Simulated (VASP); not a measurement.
Consider the following.

```xyz
62
Lattice="8.7583 0.0000 0.0000 0.0000 8.7583 0.0000 0.0000 0.0000 8.7583" Properties=species:S:1:pos:R:3 pbc="T T T"
Si     4.3792     0.0000     0.0000
Si     6.5687     2.1896     0.0000
Si     6.5687     0.0000     2.1896
Si     0.0000     0.0000     0.0000
Si     2.1896     2.1896     0.0000
Si     4.3792     4.3792     0.0000
Si     6.5687     6.5687     0.0000
Si     2.1896     0.0000     2.1896
Si     4.3816     2.2377     2.1662
Si     6.5917     4.3663     2.1879
Si     4.3792     0.0000     4.3792
Si     6.5243     2.2026     4.3377
Si     6.5687     0.0000     6.5687
Si     0.0000     4.3792     0.0000
Si     2.1896     6.5687     0.0000
Si     0.0000     2.1896     2.1896
Si     2.2331     4.3415     2.2227
Si     4.4085     6.5888     2.1902
Si     0.0000     0.0000     4.3792
Si     2.1414     2.1984     4.3984
Si     6.5321     6.5467     4.3943
Si     2.1896     0.0000     6.5687
Si     4.4026     2.1712     6.5383
Si     6.5790     4.3390     6.6174
Si     0.0000     6.5687     2.1896
Si     0.0000     4.3792     4.3792
Si     2.2058     6.5535     4.3564
Si     0.0000     2.1896     6.5687
Si     2.2052     4.3882     6.6083
Si     4.3674     6.5278     6.5259
Si     0.0000     6.5687     6.5687
C      5.4740     1.0948     1.0948
C      7.6635     3.2844     1.0948
C      7.6635     1.0948     3.2844
C      1.0948     1.0948     1.0948
C      3.2844     3.2844     1.0948
C      5.4740     5.4740     1.0948
C      7.6635     7.6635     1.0948
C      3.2844     1.0948     3.2844
C      7.6635     5.4740     3.2844
C      5.4740     1.0948     5.4740
C      7.6635     3.2844     5.4740
C      7.6635     1.0948     7.6635
C      1.0948     5.4740     1.0948
C      3.2844     7.6635     1.0948
C      1.0948     3.2844     3.2844
C      3.2756     5.4906     3.2380
C      5.4740     7.6635     3.2844
C      1.0948     1.0948     5.4740
C      3.2704     3.2989     5.4469
C      5.4591     5.4945     5.5094
C      7.6635     7.6635     5.4740
C      3.2844     1.0948     7.6635
C      5.4740     3.2844     7.6635
C      7.6635     5.4740     7.6635
C      1.0948     7.6635     3.2844
C      1.0948     5.4740     5.4740
C      3.2844     7.6635     5.4740
C      1.0948     3.2844     7.6635
C      3.2844     5.4740     7.6635
C      5.4740     7.6635     7.6635
C      1.0948     7.6635     7.6635
```
Cell charge +2.

Computed with PBE GGA, VASP's PBE PAW potentials (set 64) (plane waves; VASP 6.6.1). Run with PREC = Normal, LREAL = Auto, ISYM = 0, NELECT = 246.0, EDIFF = 1E-5, 400 eV cut-off, 1×1×1 Γ-centred mesh, Gaussian smearing of 0.050 eV, potentials Si C.

The cell is charged, with a uniform compensating background. The supercell is sampled at Γ alone, which is coarse: total energies, pressure and levels can be off, energies of defects by several tenths of an eV.

Task: The ions are relaxed. Give the cell that the relaxation ends in.

Result: 
```xyz
62
Lattice="8.7583 0.0000 0.0000 0.0000 8.7583 0.0000 0.0000 0.0000 8.7583" Properties=species:S:1:pos:R:3 pbc="T T T"
Si     4.3886     0.0032     0.0033
Si     6.5801     2.1773     8.7451
Si     6.5803     8.7447     2.1772
Si     0.0052     8.7523     8.7522
Si     2.1917     2.1807     0.0004
Si     4.3798     4.3776     8.7484
Si     6.5765     6.5659     0.0006
Si     2.1918     0.0005     2.1809
Si     4.3846     2.1493     2.1498
Si     6.6085     4.3732     2.1496
Si     4.3800     8.7484     4.3780
Si     6.6070     2.1498     4.3719
Si     6.5766     0.0007     6.5657
Si     8.7542     4.3690     0.0029
Si     2.1857     6.5716     0.0010
Si     0.0129     2.1773     2.1772
Si     2.1911     4.3479     2.1953
Si     4.4090     6.5671     2.1950
Si     8.7540     0.0037     4.3681
Si     2.1906     2.1948     4.3489
Si     6.5622     6.5665     4.3484
Si     2.1860     0.0013     6.5719
Si     4.4092     2.1950     6.5663
Si     6.5627     4.3485     6.5668
Si     8.7569     6.5657     2.1805
Si     0.0094     4.3777     4.3776
Si     2.1766     6.5809     4.4149
Si     8.7568     2.1813     6.5653
Si     2.1770     4.4154     6.5807
Si     4.3419     6.5800     6.5803
Si     8.7563     6.5720     6.5711
C      5.4961     1.0912     1.0913
C      7.6664     3.2615     1.0910
C      7.6660     1.0916     3.2610
C      1.1003     1.0892     1.0890
C      3.3109     3.2882     1.1063
C      5.4695     5.4467     1.1062
C      7.6682     7.6571     1.0888
C      3.3105     1.1059     3.2885
C      7.6518     5.4470     3.2884
C      5.4692     1.1061     5.4465
C      7.6509     3.2882     5.4462
C      7.6684     1.0896     7.6572
C      1.0900     5.4794     1.0925
C      3.2775     7.6676     1.0920
C      1.0940     3.2759     3.2761
C      3.1480     5.6093     3.1715
C      5.4816     7.6636     3.2760
C      1.0897     1.0925     5.4798
C      3.1490     3.1722     5.6091
C      5.5852     5.6086     5.6096
C      7.6647     7.6678     5.4794
C      3.2784     1.0927     7.6673
C      5.4816     3.2756     7.6637
C      7.6651     5.4798     7.6673
C      1.0834     7.6739     3.2791
C      1.0837     5.4783     5.4785
C      3.2789     7.6738     5.4786
C      1.0836     3.2800     7.6736
C      3.2790     5.4784     7.6741
C      5.4777     7.6737     7.6739
C      1.0942     7.6632     7.6630
```
Cell charge +2.

Task: How much energy does the relaxation gain?

Result: The energy (σ→0) changes by -15.9 meV/atom, in 16 ionic steps.

The cell is a supercell with a defect, built from SiC (zinc blende): vac_Si-vac_C, charge +2. The run is not spin-polarised, so no state with unpaired spins was tried.
